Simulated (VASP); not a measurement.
A convergence study with VASP on KNbO$_{3}$ (space group no. 221 when undisturbed): one setting is varied, all else stays as given below, so the limit is that of these other settings. One atom is moved off its site, so that forces are finite.

```
KNbO3
1.0
    3.99990     0.00000     0.00000
    0.00000     3.99990     0.00000
    0.00000     0.00000     3.99990
K Nb O
1 1 3
Direct
  0.00000   0.00000   0.01250
  0.50000   0.50000   0.50000
  0.50000   0.00000   0.50000
  0.00000   0.50000   0.50000
  0.50000   0.50000   0.00000
```

Computed with PBEsol GGA, VASP's PBE PAW potentials (set 64) (plane waves; VASP). The tightest run used: 400 eV cut-off, 13×13×13 Γ-centred mesh, Fermi-Dirac smearing of 0.010 eV, potentials K_sv Nb_sv O.

Gaps are read on the run's mesh, which can miss a band edge.

```tsv
setting	E (eV/atom)	pressure (GPa)	gap on the mesh (eV)	irreducible k-points
2×2×2 mesh	-7.9347	-4.87	1.084	6
3×3×3 mesh	-8.1164	-6.51	1.701	6
4×4×4 mesh	-8.1406	-6.84	1.464	18
```

Question: These are the cheaper rows. Estimate the results at 13×13×13 mesh, and how far the last row shown lies from them.

Answer: 
| quantity | tightest run | last row shown is off by |
|---|---|---|
| E (eV/atom) | -8.1477 | 0.0071 |
| pressure (GPa) | -6.81 | -0.03 |
| gap on the mesh (eV) | 1.510 | -0.047 |

Left out are rungs that failed or repeat a setting and relaxations that didn't move; long series are thinned to 24 rows.

The structure is a typed KNbO3 crystal (space group no. 221). The cell was not relaxed at this level, it is distorted from the ideal structure.
